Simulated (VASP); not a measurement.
All values below come from PBE GGA, VASP's PBE PAW potentials (set 64) (plane waves; VASP).

VASP ran on this input.

File KPOINTS:
```
Automatic mesh
0
Gamma
13 13 13
0 0 0
```

**INCAR**
```
ALGO = Normal
EDIFF = 1E-6
ENCUT = 300
GGA = PE
ISIF = 2
ISMEAR = -1
LASPH = .TRUE.
LCHARG = .FALSE.
LMAXMIX = 6
LREAL = .FALSE.
LWAVE = .FALSE.
NELM = 100
PREC = Accurate
SIGMA = 0.05
SYSTEM = HgS
```

File POSCAR:
```
HgS
4.0519510
  0.0000000000   0.7071067740   0.7071067740
  0.7071067740   0.0000000000   0.7071067740
  0.7071067740   0.7071067740   0.0000000000
Hg S
1 1
direct
  0.0000000000   0.0000000000   0.0000000000
  0.2500000000   0.2500000000   0.2500000000
```

POTCAR, in this order: Hg S (PBE.64 set). Program: vasp_std.

Output

**OUTCAR**
```
 ion  position               nearest neighbor table
   1  0.000  0.000  0.000-   2 2.48   2 2.48   2 2.48   2 2.48
   2  0.250  0.250  0.250-   1 2.48   1 2.48   1 2.48   1 2.48
  LATTYP: Found a face centered cubic cell.
 ALAT       =     5.7303240000
 Subroutine PRICEL returns:
 Original cell was already a primitive cell.
 Subroutine GETGRP returns: Found 24 space group operations
The static configuration has the point symmetry T_d .
The dynamic configuration has the point symmetry T_d .
 Subroutine INISYM returns: Found 24 space group operations
 Subroutine IBZKPT returns following result:
 Found     84 irreducible k-points:

 Following reciprocal coordinates:
            Coordinates               Weight
  0.000000  0.000000  0.000000      1.000000
  0.076923  0.000000  0.000000      8.000000
  0.153846  0.000000  0.000000      8.000000
  0.230769  0.000000  0.000000      8.000000
  0.307692  0.000000  0.000000      8.000000
  0.384615  0.000000  0.000000      8.000000
  0.461538  0.000000  0.000000      8.000000
  0.076923  0.076923  0.000000      6.000000
  0.153846  0.076923  0.000000     24.000000
  0.230769  0.076923  0.000000     24.000000
  0.307692  0.076923  0.000000     24.000000
  0.384615  0.076923  0.000000     24.000000
  0.461538  0.076923  0.000000     24.000000
 -0.461538  0.076923  0.000000     24.000000
 -0.384615  0.076923  0.000000     24.000000
 -0.307692  0.076923  0.000000     24.000000
 -0.230769  0.076923  0.000000     24.000000
 -0.153846  0.076923  0.000000     24.000000
 -0.076923  0.076923  0.000000     12.000000
  0.153846  0.153846  0.000000      6.000000
  0.230769  0.153846  0.000000     24.000000
  0.307692  0.153846  0.000000     24.000000
  0.384615  0.153846  0.000000     24.000000
  0.461538  0.153846  0.000000     24.000000
 -0.461538  0.153846  0.000000     24.000000
 -0.384615  0.153846  0.000000     24.000000
 -0.307692  0.153846  0.000000     24.000000
 -0.230769  0.153846  0.000000     24.000000
 -0.153846  0.153846  0.000000     12.000000
  0.230769  0.230769  0.000000      6.000000
  0.307692  0.230769  0.000000     24.000000
  0.384615  0.230769  0.000000     24.000000
  0.461538  0.230769  0.000000     24.000000
 -0.461538  0.230769  0.000000     24.000000
 -0.384615  0.230769  0.000000     24.000000
 -0.307692  0.230769  0.000000     24.000000
 -0.230769  0.230769  0.000000     12.000000
  0.307692  0.307692  0.000000      6.000000
  0.384615  0.307692  0.000000     24.000000
  0.461538  0.307692  0.000000     24.000000
   k-points           NKPTS =     84   k-points in BZ     NKDIM =     84   number of bands    NBANDS=     13
   number of dos      NEDOS =    301   number of ions     NIONS =      2
   total plane-waves  NPLWV =  13824
   dimension x,y,z NGX =    24 NGY =   24 NGZ =   24
   dimension x,y,z NGXF=    48 NGYF=   48 NGZF=   48
   ions per type =               1   1
   PREC   = accura    normal or accurate (medium, high low for compatibility)
   ISTART =      0    job   : 0-new  1-cont  2-samecut
   ICHARG =      2    charge: 1-file 2-atom 10-const
   ISPIN  =      1    spin polarized calculation?
   LNONCOLLINEAR =      F non collinear calculations
   LSORBIT =      F    spin-orbit coupling
   INIWAV =      1    electr: 0-lowe 1-rand  2-diag
   ENCUT  =  300.0 eV  22.05 Ry    4.70 a.u.   5.72  5.72  5.72*2*pi/ulx,y,z
   NELM   =    100;   NELMIN=  2; NELMDL= -5     # of ELM steps
   EDIFF  = 0.1E-05   stopping-criterion for ELM
   LREAL  =      F    real-space projection
   NLSPLINE    = F    spline interpolate recip. space projectors
   LMAXMIX     =    6 max onsite mixed and CHGCAR
...
```

**OSZICAR**
```
       N       E                     dE             d eps       ncg     rms          rms(c)
DAV:   1     0.801544331849E+02    0.80154E+02   -0.67373E+03  2280   0.811E+02
DAV:   2    -0.199813768786E+01   -0.82153E+02   -0.78825E+02  2619   0.238E+02
DAV:   3    -0.480097834394E+01   -0.28028E+01   -0.27952E+01  2574   0.453E+01
DAV:   4    -0.482055890455E+01   -0.19581E-01   -0.19578E-01  2494   0.384E+00
DAV:   5    -0.482081864242E+01   -0.25974E-03   -0.25974E-03  2614   0.430E-01    0.130E+01
DAV:   6    -0.437585959844E+01    0.44496E+00   -0.91040E-01  3251   0.150E+01    0.955E+00
DAV:   7    -0.436353651933E+01    0.12323E-01   -0.21888E-01  2259   0.390E+00    0.381E+00
DAV:   8    -0.436078187283E+01    0.27546E-02   -0.27605E-02  2414   0.249E+00    0.361E-01
DAV:   9    -0.436045820411E+01    0.32367E-03   -0.36070E-03  2529   0.105E+00    0.135E-01
DAV:  10    -0.436045379393E+01    0.44102E-05   -0.27462E-04  2384   0.253E-01    0.576E-02
DAV:  11    -0.436046600193E+01   -0.12208E-04   -0.36714E-05  2474   0.587E-02    0.385E-02
DAV:  12    -0.436047572584E+01   -0.97239E-05   -0.22314E-05  2349   0.533E-02    0.180E-02
DAV:  13    -0.436047527397E+01    0.45187E-06   -0.96199E-06  2493   0.438E-02
   1 F= -.43604753E+01 E0= -.43603718E+01  d E =-.207024E-03
```

File OUTCAR:
```
------------------------ aborting loop because EDIFF is reached ----------------------------------------
  FORCE on cell =-STRESS in cart. coord.  units (eV):
  Direction    XX          YY          ZZ          XY          YZ          ZX
  --------------------------------------------------------------------------------------
  Total        2.7203906      2.7203906      2.7203906      0.0000000      0.0000000     -0.0000000
  in kB       92.6540270     92.6540270     92.6540270      0.0000000      0.0000000     -0.0000000
  external PRESSURE =      92.6540270 kB  Pullay stress =       0.0000000 kB
  volume of cell :       47.04
      direct lattice vectors                 reciprocal lattice vectors
     0.000000000  2.865162000  2.865162000    -0.174510202  0.174510202  0.174510202
     2.865162000  0.000000000  2.865162000     0.174510202 -0.174510202  0.174510202
     2.865162000  2.865162000  0.000000000     0.174510202  0.174510202 -0.174510202
  FREE ENERGIE OF THE ION-ELECTRON SYSTEM (eV)
  ---------------------------------------------------
  free  energy   TOTEN  =        -4.3604752740 eV

  energy  without entropy=       -4.3602682495  energy(sigma->0) =       -4.36037176
```
(Selected blocks of OUTCAR.)

The structure comes from a computed database's HgS entry; how it stands against other phases isn't given here. The cell was not relaxed at this level, and its volume differs by -5.9 % from the start's.
